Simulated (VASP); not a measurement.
TaPbO4:

```
CELL_PARAMETERS angstrom
2.05516 1.18655 6.67495
-2.05516 1.18655 6.67495
0.00000 -2.37309 6.67495
ATOMIC_POSITIONS crystal
Ta 0.50000 0.50000 0.50000
Pb 0.00000 0.00000 0.00000
O 0.62962 0.62962 0.62962
O 0.12017 0.12017 0.12017
O 0.87983 0.87983 0.87983
O 0.37038 0.37038 0.37038
```

The cell was built by a generator and needn't be a form met in nature.

* Program: VASP 6.6.1
* Task: relaxation of cell and atoms
* Functional: PBE
* Potentials or basis: VASP PAW PBE potentials, release 64 (Ta_pv, Pb_d, O)
* Cutoff: 520 eV
* k mesh: 4 × 4 × 4
* Occupations: gaussian, width 0.15 eV
* Spin: no spin polarisation

At the start: pressure -30.1 GPa; volume 16.28 Å³/atom.

Question: How do energy, volume and symmetry change on relaxing?

Answer: Over 16 steps the energy falls by 1061.9 meV/atom and the volume is 12.45 Å³/atom (-23.5 %); space group R-3m (No. 166, to 0.05 Å).

The path:
```csv
step,energy change (eV),largest force (eV/Å),pressure (GPa),volume (Å³)
1,0.0000,2.7510,-30.10,97.66
2,-3.7610,2.9407,42.94,60.50
3,-4.5049,3.2056,5.59,68.41
4,-4.5065,3.2133,7.28,67.83
5,-5.7655,1.1823,14.20,67.15
6,-5.8292,0.7875,18.00,66.96
7,-6.0722,0.5401,-11.89,79.52
8,-6.2429,0.5272,-2.30,74.04
9,-6.3197,0.2654,-0.69,73.62
10,-6.3426,0.3073,0.56,73.33
11,-6.3453,0.3784,1.22,73.18
12,-6.3620,0.2761,-0.06,74.09
13,-6.3662,0.2257,-0.92,74.77
14,-6.3672,0.1176,1.64,74.17
15,-6.3697,0.1019,0.43,74.44
16,-6.3711,0.0392,0.02,74.71
```

Final structure:
```
Ta Pb O
1.0
     1.83662    1.06037    6.39411
    -1.83662    1.06037    6.39411
     0.00000   -2.12074    6.39411
Ta Pb O
1 1 4
Direct
  0.50000 0.50000 0.50000
  0.00000 0.00000 0.00000
  0.60726 0.60726 0.60726
  0.14486 0.14486 0.14486
  0.85514 0.85514 0.85514
  0.39274 0.39274 0.39274
```

Caveat: the k mesh is coarse (spacing up to 0.45 Å⁻¹), so the values aren't converged; the volume moved by over 15 % at a fixed basis, so the end points are rough; an odd number of electrons without spin polarisation forces a metal; a magnetic or distorted state may lie lower.

Cost: the PBE cell relaxation behind this (6 atoms in its input) took 3 min (wall time) on 2 MPI ranks of AMD EPYC 9R45 (Zen 5). Command: `mpirun -np 2 vasp_std > vasp.out`. The host was shared with other jobs, which can slow a run.
